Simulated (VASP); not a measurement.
# LaCr2Si2C: structure and properties in VASP, part 12 of 14

Aim: relax LaCr2Si2C, then compute properties on the relaxed cell. The start is a computed cell from the Materials Project.

VASP 6.6.1, plane waves and PAW; the level of theory is named at each step.

Still holding for the runs below: The magnetic order is the lowest of the few collinear ones that converged above; longer or canted patterns were not tried. The k-mesh is coarse for a metal. A U on the itinerant d states of such a compound is hard to justify; it moves the bands at the Fermi level and favours large moments.

So far, largest spin moment in the PAW sphere (μB): step 2 (magnetic order: ferromagnetic) 2.59; step 4 (magnetic order: antiferromagnetic, q = (0, 0, 1/2)) 2.41; step 5 (magnetic order: antiferromagnetic, q = (1/2, 1/2, 1/2)) 2.68; step 8 (relaxing cell and atoms (rev-vdW-DF2 + U)) 2.75; step 12 (density of states (rev-vdW-DF2 + U)) 2.8.

### Step 13. Volume scan with rev-vdW-DF2 + U

Level of this step: rev-vdW-DF2, DFT+U (Cr d 4 eV), spin-polarised from a ferromagnetic start; plane waves and PAW (La, Cr_pv, Si, C) (VASP).

An equation of state needs energies on both sides of the minimum, all on one mesh and cutoff.

The input, INCAR:

```
SYSTEM = LaCr2Si2C
PREC = Accurate
ENCUT = 520
EDIFF = 1E-06
NELM = 150
ISMEAR = 0
SIGMA = 0.05
LREAL = .FALSE.
ALGO = Normal
GGA = MK
AGGAC = 0
LUSE_VDW = .TRUE.
PARAM1 = 0.1234
PARAM2 = 0.711357
ZAB_VDW = -1.8867
LASPH = .TRUE.
NBANDS = 35
ISPIN = 2
MAGMOM = -0.036 2.756 2.756 -0.151 -0.151 -0.354
LDAU = .TRUE.
LDAUTYPE = 2
LDAUL = -1 2 -1 -1
LDAUU = 0 4 0 0
LDAUJ = 0 0 0 0
LDAUPRINT = 1
LMAXMIX = 6
AMIX = 0.2
BMIX = 1E-04
AMIX_MAG = 0.8
BMIX_MAG = 1E-04
LORBIT = 11
LWAVE = .FALSE.
LCHARG = .FALSE.
KPAR = 8
ISIF = 2
```

The input, POSCAR:

```
LaCr2Si2C
1.0
    4.0194484141      0.0000000000      0.0000000000
    0.0000000000      4.0194484141      0.0000000000
    0.0000000000      0.0000000000      5.4939559045
La Cr Si C
1 2 2 1
Direct
    0.0000000000      0.0000000000      0.0000000000
    0.0000000000      0.5000000000      0.5000000000
    0.5000000000      0.0000000000      0.5000000000
    0.5000000000      0.5000000000      0.7872373499
    0.5000000000      0.5000000000      0.2127626501
    0.0000000000      0.0000000000      0.5000000000
```

The input, KPOINTS:

```
Automatic mesh
0
Gamma
6 6 4
0 0 0
```

The projector-augmented-wave data sets are La, Cr_pv, Si and C (PBE family, release 64).

The run is started by

```console
$ mpirun -np 8 vasp_std
```

Output:

```text
[... set-up lines as in an earlier step ...]
 entering main loop
       N       E                     dE             d eps       ncg     rms          rms(c)
DAV:   1     0.461369314504E+03    0.46137E+03   -0.21821E+04  5240   0.184E+03
DAV:   2     0.324972337954E+02   -0.42887E+03   -0.39419E+03  4435   0.400E+02
DAV:   3    -0.322808716944E+02   -0.64778E+02   -0.59955E+02  5522   0.142E+02
DAV:   4    -0.370814154261E+02   -0.48005E+01   -0.46151E+01  7400   0.398E+01
DAV:   5    -0.373009937551E+02   -0.21958E+00   -0.21439E+00  6616   0.694E+00    0.334E+01
DAV:   6    -0.323768621982E+02    0.49241E+01   -0.11396E+02  6714   0.611E+01    0.218E+01
DAV:   7    -0.280093650612E+02    0.43675E+01   -0.40653E+01  6632   0.409E+01    0.992E+00
DAV:   8    -0.285212339783E+02   -0.51187E+00   -0.38628E+00  6920   0.106E+01    0.687E+00
DAV:   9    -0.288518795748E+02   -0.33065E+00   -0.14195E+00  6658   0.674E+00    0.407E+00
DAV:  10    -0.289132221012E+02   -0.61343E-01   -0.50503E-01  6877   0.384E+00    0.267E+00
DAV:  11    -0.289164673746E+02   -0.32453E-02   -0.11039E-01  6204   0.175E+00    0.146E+00
DAV:  12    -0.289348756810E+02   -0.18408E-01   -0.65912E-02  6247   0.170E+00    0.421E-01
DAV:  13    -0.289377050699E+02   -0.28294E-02   -0.10078E-02  7381   0.551E-01    0.348E-01
DAV:  14    -0.289382367886E+02   -0.53172E-03   -0.19869E-03  5840   0.217E-01    0.240E-01
DAV:  15    -0.289388306835E+02   -0.59389E-03   -0.12805E-03  6704   0.149E-01    0.131E-01
DAV:  16    -0.289392367138E+02   -0.40603E-03   -0.76724E-04  6189   0.117E-01    0.685E-02
DAV:  17    -0.289393192928E+02   -0.82579E-04   -0.17481E-04  6397   0.734E-02    0.325E-02
DAV:  18    -0.289393374274E+02   -0.18135E-04   -0.34455E-05  6032   0.312E-02    0.195E-02
DAV:  19    -0.289393513805E+02   -0.13953E-04   -0.22322E-05  5978   0.259E-02    0.106E-02
DAV:  20    -0.289393538568E+02   -0.24763E-05   -0.51941E-06  5367   0.141E-02    0.748E-03
DAV:  21    -0.289393544625E+02   -0.60574E-06   -0.13339E-06  3753   0.788E-03
   1 F= -.28939354E+02 E0= -.28938454E+02  d E =-.180022E-02  mag=     4.6161
```

The job ended after 2.6 min (8 MPI ranks of AMD EPYC 7R43, shared host; peak memory 4.5 GiB; 20 min of CPU time).

OUTCAR, selected parts (step 13):

```text
   ENCUT  =  520.0 eV  38.22 Ry    6.18 a.u.   7.47  7.47 10.22*2*pi/ulx,y,z

   NELECT =      47.0000    total number of electrons

atom =   2  type =  2  l = 2

 onsite density matrix

spin component  1

  0.4269 -0.0000  0.0000 -0.0000 -0.0000
 -0.0000  0.7927 -0.0000  0.0000 -0.0000
  0.0000 -0.0000  0.7365  0.0000 -0.1014
 -0.0000  0.0000  0.0000  0.7766  0.0000
 -0.0000 -0.0000 -0.1014  0.0000  0.7028

spin component  2

  0.1617  0.0000 -0.0000  0.0000  0.0000
  0.0000  0.0867  0.0000  0.0000  0.0000
 -0.0000  0.0000  0.1373 -0.0000  0.1224
  0.0000  0.0000 -0.0000  0.1717 -0.0000
  0.0000  0.0000  0.1224 -0.0000  0.2635

 occupancies and eigenvectors

  o =  0.0627  v =  0.0000  0.0000  0.0000  0.0000  0.0000  0.0000 -0.0000  0.8539 -0.0000 -0.5204      0.0000  0.0000  0.0000  0.0000  0.0000  0.0000  0.0000  0.0000  0.0000  0.0000
  o =  0.0867  v =  0.0000  0.0000  0.0000  0.0000  0.0000  0.0000  1.0000  0.0000 -0.0000 -0.0000      0.0000  0.0000  0.0000  0.0000  0.0000  0.0000  0.0000  0.0000  0.0000  0.0000
  o =  0.1617  v =  0.0000  0.0000  0.0000  0.0000  0.0000  1.0000  0.0000  0.0000  0.0000  0.0000      0.0000  0.0000  0.0000  0.0000  0.0000  0.0000  0.0000  0.0000  0.0000  0.0000
  o =  0.1717  v =  0.0000  0.0000  0.0000  0.0000  0.0000  0.0000  0.0000  0.0000  1.0000 -0.0000      0.0000  0.0000  0.0000  0.0000  0.0000  0.0000  0.0000  0.0000  0.0000  0.0000
  o =  0.3381  v =  0.0000  0.0000  0.0000  0.0000  0.0000  0.0000 -0.0000  0.5204  0.0000  0.8539      0.0000  0.0000  0.0000  0.0000  0.0000  0.0000  0.0000  0.0000  0.0000  0.0000
  o =  0.4269  v =  1.0000  0.0000  0.0000  0.0000  0.0000  0.0000  0.0000  0.0000  0.0000  0.0000      0.0000  0.0000  0.0000  0.0000  0.0000  0.0000  0.0000  0.0000  0.0000  0.0000
  o =  0.6168  v =  0.0000  0.0000  0.6466 -0.0000  0.7629  0.0000  0.0000  0.0000  0.0000  0.0000      0.0000  0.0000  0.0000  0.0000  0.0000  0.0000  0.0000  0.0000  0.0000  0.0000
  o =  0.7766  v =  0.0000  0.0000  0.0000 -1.0000 -0.0000  0.0000  0.0000  0.0000  0.0000  0.0000      0.0000  0.0000  0.0000  0.0000  0.0000  0.0000  0.0000  0.0000  0.0000  0.0000
  o =  0.7927  v =  0.0000 -1.0000 -0.0000 -0.0000  0.0000  0.0000  0.0000  0.0000  0.0000  0.0000      0.0000  0.0000  0.0000  0.0000  0.0000  0.0000  0.0000  0.0000  0.0000  0.0000
  o =  0.8225  v =  0.0000  0.0000 -0.7629 -0.0000  0.6466  0.0000  0.0000  0.0000  0.0000  0.0000      0.0000  0.0000  0.0000  0.0000  0.0000  0.0000  0.0000  0.0000  0.0000  0.0000

atom =   3  type =  2  l = 2

 onsite density matrix

spin component  1

  0.4269 -0.0000 -0.0000 -0.0000  0.0000
 -0.0000  0.7766 -0.0000 -0.0000 -0.0000
 -0.0000 -0.0000  0.7365 -0.0000  0.1014
 -0.0000 -0.0000 -0.0000  0.7927  0.0000
  0.0000 -0.0000  0.1014  0.0000  0.7028

spin component  2

  0.1617  0.0000 -0.0000 -0.0000 -0.0000
  0.0000  0.1717 -0.0000  0.0000  0.0000
 -0.0000 -0.0000  0.1373  0.0000 -0.1224
 -0.0000  0.0000  0.0000  0.0867 -0.0000
 -0.0000  0.0000 -0.1224 -0.0000  0.2635

 occupancies and eigenvectors

  o =  0.0627  v =  0.0000  0.0000  0.0000  0.0000  0.0000  0.0000  0.0000  0.8539  0.0000  0.5204      0.0000  0.0000  0.0000  0.0000  0.0000  0.0000  0.0000  0.0000  0.0000  0.0000
  o =  0.0867  v =  0.0000  0.0000  0.0000  0.0000  0.0000  0.0000 -0.0000 -0.0000  1.0000 -0.0000      0.0000  0.0000  0.0000  0.0000  0.0000  0.0000  0.0000  0.0000  0.0000  0.0000
  o =  0.1617  v =  0.0000  0.0000  0.0000  0.0000  0.0000  1.0000  0.0000  0.0000  0.0000  0.0000      0.0000  0.0000  0.0000  0.0000  0.0000  0.0000  0.0000  0.0000  0.0000  0.0000
  o =  0.1717  v =  0.0000  0.0000  0.0000  0.0000  0.0000  0.0000  1.0000 -0.0000  0.0000 -0.0000      0.0000  0.0000  0.0000  0.0000  0.0000  0.0000  0.0000  0.0000  0.0000  0.0000
  o =  0.3381  v =  0.0000  0.0000  0.0000  0.0000  0.0000  0.0000  0.0000 -0.5204 -0.0000  0.8539      0.0000  0.0000  0.0000  0.0000  0.0000  0.0000  0.0000  0.0000  0.0000  0.0000
  o =  0.4269  v =  1.0000  0.0000  0.0000  0.0000  0.0000  0.0000  0.0000  0.0000  0.0000  0.0000      0.0000  0.0000  0.0000  0.0000  0.0000  0.0000  0.0000  0.0000  0.0000  0.0000
  o =  0.6168  v =  0.0000  0.0000 -0.6466 -0.0000  0.7629  0.0000  0.0000  0.0000  0.0000  0.0000      0.0000  0.0000  0.0000  0.0000  0.0000  0.0000  0.0000  0.0000  0.0000  0.0000
  o =  0.7766  v =  0.0000 -1.0000 -0.0000  0.0000  0.0000  0.0000  0.0000  0.0000  0.0000  0.0000      0.0000  0.0000  0.0000  0.0000  0.0000  0.0000  0.0000  0.0000  0.0000  0.0000
  o =  0.7927  v =  0.0000  0.0000 -0.0000  1.0000 -0.0000  0.0000  0.0000  0.0000  0.0000  0.0000      0.0000  0.0000  0.0000  0.0000  0.0000  0.0000  0.0000  0.0000  0.0000  0.0000
  o =  0.8225  v =  0.0000  0.0000 -0.7629 -0.0000 -0.6466  0.0000  0.0000  0.0000  0.0000  0.0000      0.0000  0.0000  0.0000  0.0000  0.0000  0.0000  0.0000  0.0000  0.0000  0.0000

 E-fermi :   9.9411

 spin component 1
 k-point     1 :       0.0000    0.0000    0.0000
  band No.  band energies     occupation
    ...
     21       7.3671      1.00000
     22       7.6818      1.00000
     23       7.6818      1.00000
     24       8.3213      1.00000
     25       9.4525      1.00000
     26      10.1706      0.00000
     27      10.1706      0.00000
     28      10.2462      0.00000
     29      10.4830      0.00000
     30      12.1274      0.00000
    ...

 k-point     2 :       0.1667    0.0000    0.0000
  band No.  band energies     occupation
    ...
     22       7.5530      1.00000
     23       7.6977      1.00000
     24       7.8701      1.00000
     25       9.7029      1.00000
     26       9.8758      0.96752
     27      10.0250      0.00882
     28      10.6544      0.00000
     29      10.6969      0.00000
     30      11.0841      0.00000
     31      12.2188      0.00000
    ...

Total vdW correction in eV:      5.8272131

  Total        4.8108758      4.8108758      4.2593724      0.0000000      0.0000000      0.0000000
  in kB       86.8393650     86.8393650     76.8843774      0.0000000      0.0000000      0.0000000
  external PRESSURE =      83.5210358 kB  Pullay stress =       0.0000000 kB

 POSITION                                       TOTAL-FORCE (eV/Angst)
 -----------------------------------------------------------------------------------
      0.00000      0.00000      0.00000        -0.000000      0.000000      0.000000
      0.00000      2.00972      2.74698        -0.000000      0.000000      0.000000
      2.00972      0.00000      2.74698        -0.000000      0.000000      0.000000
      2.00972      2.00972      4.32505         0.000000      0.000000     -0.172117
      2.00972      2.00972      1.16891        -0.000000     -0.000000      0.172117
      0.00000      0.00000      2.74698        -0.000000      0.000000      0.000000
 -----------------------------------------------------------------------------------
    total drift:                                0.000000     -0.000000      0.000000

  FREE ENERGIE OF THE ION-ELECTRON SYSTEM (eV)
  ---------------------------------------------------
  free  energy   TOTEN  =       -28.9393544625 eV

  energy  without entropy=      -28.9375542435  energy(sigma->0) =      -28.93845435

Total vdW correction in eV:      5.8271681

 magnetization (x)
# of ion       s       p       d       f       tot
--------------------------------------------------
    1       -0.002  -0.006   0.018  -0.021  -0.011
    2        0.008   0.020   2.607   0.000   2.634
    3        0.008   0.020   2.607   0.000   2.634
    4       -0.031  -0.107   0.000   0.000  -0.138
    5       -0.031  -0.107   0.000   0.000  -0.138
    6       -0.034  -0.280   0.000   0.000  -0.314
--------------------------------------------------
tot         -0.081  -0.461   5.231  -0.021   4.668

[... 4 parts as in an earlier step ...]

[... 17 further parts left out ...]
```

The scan keeps the cell's shape and the fractional positions fixed.

This step gave:

* SCF cycles: 21
* bands: 35
* irreducible k-points: 30
* free energy (TOTEN): -28.94 eV
* energy at zero smearing: -28.94 eV
* Fermi energy: 9.941 eV
* pressure: 8.352 GPa
* moment of the cell, from the last line of the log: 4.616 μB

Spin moment in the PAW sphere by atom:

```
atom  spin moment in the PAW sphere (μB)
 La1                               -0.01
 Cr2                                2.63
 Cr3                                2.63
 Si4                               -0.14
 Si5                               -0.14
  C6                               -0.31
```

Force by atom:

```
atom  x (eV/Å)  y (eV/Å)  z (eV/Å)   size
 La1     0.000     0.000     0.000  0.000
 Cr2     0.000     0.000     0.000  0.000
 Cr3     0.000     0.000     0.000  0.000
 Si4     0.000     0.000    -0.172  0.172
 Si5     0.000     0.000     0.172  0.172
  C6     0.000     0.000     0.000  0.000
```

The pressure here is 8.35 GPa.

(Continued in part 13 of 14.)

[Lines on the potential files, build, host, timing and source positions are cut from VASP's logs without a mark.]

[Logs are printed without paths, hosts, clocks, repeated set-up lines and the standing remarks that a program may print on its own settings, such as how far it seeks lower states.]

[Hosts, paths, dates, database ids (printed as entryN), source tags and the programs' standing remarks are cut or masked in the printed files.]

[A measured line is paired with the nearest computed mode of its activity, which favours agreement.]

[In band tables of VASP the shares of atoms and orbitals are scaled to a sum of 1 inside the atoms' spheres.]
